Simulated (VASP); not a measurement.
An input for Quantum ESPRESSO's pw.x (written as the equivalent of a VASP run, and not itself run):

```
&CONTROL
  calculation = 'scf'
  pseudo_dir = './pseudo'
  outdir = './out'
  tprnfor = .true.
  tstress = .true.
/
&SYSTEM
  ibrav = 0
  nat = 6
  ntyp = 2
  ecutwfc = 70
  occupations = 'smearing'
  smearing = 'gaussian'
  degauss = 0.000735
  input_dft = 'pz'
/
&ELECTRONS
  conv_thr = 7.3e-08
  electron_maxstep = 100
/
ATOMIC_SPECIES
  Hg 200.592 Hg.upf
  I 126.904 I.upf
CELL_PARAMETERS angstrom
     4.3711820    0.0000000    0.0000000
     0.0000000    4.3711820    0.0000000
     0.0000000    0.0000000   12.6102970
ATOMIC_POSITIONS crystal
  Hg   0.0000000  0.0000000  0.5000000
  Hg   0.5000000  0.5000000  0.0000000
  I    0.5000000  0.0000000  0.1368000
  I    0.5000000  0.0000000  0.6368000
  I    0.0000000  0.5000000  0.3632000
  I    0.0000000  0.5000000  0.8632000
K_POINTS automatic
  3 3 1 0 0 0
```

### Question
Translate this input to VASP (INCAR, KPOINTS, POSCAR, choice of POTCAR).

### Answer
This is not unique; one that fits is 
### POSCAR
```
HgI2
1
    4.3711820000     0.0000000000     0.0000000000
    0.0000000000     4.3711820000     0.0000000000
    0.0000000000     0.0000000000    12.6102970000
Hg I
2 4
Direct
  0.0000000000   0.0000000000   0.5000000000
  0.5000000000   0.5000000000   0.0000000000
  0.5000000000   0.0000000000   0.1368000000
  0.5000000000   0.0000000000   0.6368000000
  0.0000000000   0.5000000000   0.3632000000
  0.0000000000   0.5000000000   0.8632000000
```

### KPOINTS
```
K-points
0
gamma
3 3 1
```

**INCAR**
```
# general
SYSTEM   =  HgI2
PREC     =  Accurate
ENCUT    =  300
LREAL    =  .FALSE.
LASPH    =  .TRUE.

# electronic loop
EDIFF    =  1E-6
NELM     =  100
ALGO     =  Normal
LMAXMIX  =  6

# smearing
ISMEAR   =  0
SIGMA    =  0.01

# ions
ISIF     =  2

# output
LWAVE    =  .FALSE.
LCHARG   =  .FALSE.
```

POTCAR, in this order: Hg I (LDA.64 set). Program: vasp_std.

Limits of the translation: the potentials are each code's own (VASP's PAW set, PseudoDojo norm-conserving files in pw.x), so ENCUT and ecutwfc are chosen apart and not converted; conv_thr bounds pw.x's estimated SCF error, while EDIFF bounds the energy change between steps.

The structure comes from a computed database's HgI2 entry, a phase known from measurement. The cell was not relaxed at this level, and its volume differs by -5.9 % from the start's. The k-mesh is coarse (spacing up to 0.50 per Å, 2π included), so the numbers may not be converged in it.
